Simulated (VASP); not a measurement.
VASP ran on this input.

**POSCAR**
```
Mg2Si
1
    0.0000000000     3.1750000000     3.1750000000
    3.1750000000     0.0000000000     3.1750000000
    3.1750000000     3.1750000000     0.0000000000
Mg Si
2 1
Direct
  0.2389763780   0.2610236220   0.2767716535
  0.7500000000   0.7500000000   0.7500000000
  0.0000000000   0.0000000000   0.0000000000
```

### INCAR
```
SYSTEM = Mg2Si
PREC = Accurate
ENCUT = 400
EDIFF = 1E-3
NELM = 100
ALGO = Normal
LREAL = .FALSE.
LASPH = .TRUE.
ISMEAR = 0
SIGMA = 0.05
GGA = PE
LWAVE = .FALSE.
LCHARG = .FALSE.
ISIF = 3
IBRION = 2
NSW = 40
EDIFFG = -0.001
```

**KPOINTS**
```
Automatic mesh
0
Gamma
6 6 6
0 0 0
```

POTCAR, in this order: Mg Si (PBE.64 set). Program: vasp_std.

One choice in this input is risky. Which, and does it do harm here?

The risk: EDIFF is too loose for the force threshold. Here it does no harm: the run (PBE GGA, plane waves, VASP's PBE PAW potentials (set 64)) converges to the same energy and pressure as with the safe setting.
### OSZICAR
```
...
       N       E                     dE             d eps       ncg     rms          rms(c)
DAV:   1    -0.889555728088E+01   -0.69576E-05   -0.12760E-04  1256   0.565E-02    0.478E-03
DAV:   2    -0.889555632382E+01    0.95706E-06   -0.67774E-06  1016   0.188E-02
  12 F= -.88955563E+01 E0= -.88955501E+01  d E =-.151342E-02
       N       E                     dE             d eps       ncg     rms          rms(c)
DAV:   1    -0.889564833185E+01   -0.91051E-04   -0.14148E-03  2096   0.213E-01    0.129E-02
DAV:   2    -0.889564510804E+01    0.32238E-05   -0.54261E-05  1184   0.570E-02
  13 F= -.88956451E+01 E0= -.88956395E+01  d E =-.887842E-04
       N       E                     dE             d eps       ncg     rms          rms(c)
DAV:   1    -0.889567144459E+01   -0.23113E-04   -0.17686E-03  2368   0.242E-01    0.157E-02
DAV:   2    -0.889566588702E+01    0.55576E-05   -0.64276E-05  1280   0.615E-02
  14 F= -.88956659E+01 E0= -.88956606E+01  d E =-.109563E-03
       N       E                     dE             d eps       ncg     rms          rms(c)
DAV:   1    -0.889566486430E+01    0.65803E-05   -0.75909E-05  1200   0.480E-02    0.240E-03
DAV:   2    -0.889566496249E+01   -0.98193E-07   -0.51692E-06   984   0.174E-02
  15 F= -.88956650E+01 E0= -.88956594E+01  d E =-.108639E-03
       N       E                     dE             d eps       ncg     rms          rms(c)
DAV:   1    -0.889570429470E+01   -0.39430E-04   -0.11883E-03  2272   0.198E-01    0.192E-02
DAV:   2    -0.889568974534E+01    0.14549E-04   -0.61790E-05  1232   0.514E-02
  16 F= -.88956897E+01 E0= -.88956836E+01  d E =-.247828E-04
       N       E                     dE             d eps       ncg     rms          rms(c)
DAV:   1    -0.889568625047E+01    0.18044E-04   -0.22447E-05  1176   0.251E-02    0.217E-03
DAV:   2    -0.889568648587E+01   -0.23539E-06   -0.12443E-06  1000   0.906E-03
  17 F= -.88956865E+01 E0= -.88956807E+01  d E =-.215234E-04
       N       E                     dE             d eps       ncg     rms          rms(c)
DAV:   1    -0.889569561966E+01   -0.93692E-05   -0.21443E-04  1872   0.812E-02    0.818E-03
DAV:   2    -0.889569255728E+01    0.30624E-05   -0.12736E-05   984   0.232E-02
  18 F= -.88956926E+01 E0= -.88956871E+01  d E =-.607141E-05
       N       E                     dE             d eps       ncg     rms          rms(c)
DAV:   1    -0.889569096255E+01    0.46571E-05   -0.32239E-06   944   0.120E-02    0.176E-03
DAV:   2    -0.889569075851E+01    0.20403E-06   -0.45724E-07   928   0.518E-03
  19 F= -.88956908E+01 E0= -.88956852E+01  d E =-.427265E-05
       N       E                     dE             d eps       ncg     rms          rms(c)
DAV:   1    -0.889569105956E+01   -0.97015E-07   -0.31932E-06   904   0.985E-03    0.843E-04
DAV:   2    -0.889569102307E+01    0.36494E-07   -0.23139E-07   896   0.351E-03
  20 F= -.88956910E+01 E0= -.88956854E+01  d E =-.453720E-05
       N       E                     dE             d eps       ncg     rms          rms(c)
DAV:   1    -0.889569406219E+01   -0.30026E-05   -0.80807E-05   896   0.516E-02    0.598E-03
DAV:   2    -0.889569256682E+01    0.14954E-05   -0.71791E-06   896   0.181E-02
  21 F= -.88956926E+01 E0= -.88956866E+01  d E =-.154375E-05
```

The compound is Mg2Si in the antifluorite structure. In the starting cell atoms are displaced from their ideal sites.
